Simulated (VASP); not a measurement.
Level of theory: PBE GGA, VASP's PBE PAW potentials (set 64) (plane waves; VASP).

A VASP calculation is set up with these files.

### POSCAR
```
K2S
1
    0.0000000000     3.7297298263     3.7297298263
    3.7297298263     0.0000000000     3.7297298263
    3.7297298263     3.7297298263     0.0000000000
K S
2 1
Direct
  0.2500000000   0.2500000000   0.2500000000
  0.7500000000   0.7500000000   0.7500000000
  0.0000000000   0.0000000000   0.0000000000
```

INCAR:
```
! general
SYSTEM   =  K2S
PREC     =  Accurate
ENCUT    =  500   ! plane-wave cut-off (eV)
LREAL    =  .FALSE.
LASPH    =  .TRUE.   ! aspherical one-centre terms

! electronic loop
EDIFF    =  1E-6   ! SCF stop (eV)
NELM     =  100   ! most electronic steps
ALGO     =  Normal

! smearing
ISMEAR   =  0   ! Gaussian
SIGMA    =  0.05

! functional
GGA      =  PE   ! PBE

! ions
IBRION   =  2
NSW      =  40
ISIF     =  3   ! ions, shape and volume
EDIFFG   =  -0.02   ! ionic stop
PSTRESS  =  50   ! kbar

! output
LWAVE    =  .FALSE.
LCHARG   =  .FALSE.
```

### KPOINTS
```
Regular mesh
0
G
5 5 5
```

POTCAR, in this order: K_sv S (PBE.64 set). Program: vasp_std.

**Question.** What will the output report for the number of irreducible k-points (NKPTS), largest plane-wave count, number of space-group operations, FFT grid (NGX, NGY, NGZ)?

**Answer.** 
The number of irreducible k-points (NKPTS) comes out as 10 and the largest plane-wave count comes out as 2685. The number of space-group operations is 48 and the FFT grid (NGX, NGY, NGZ) comes out as 40 × 40 × 40.

The compound is K2S in the antifluorite structure. This run relaxes it under an external pressure of 5 GPa. Symmetry was kept, so distortions that lower it aren't found.
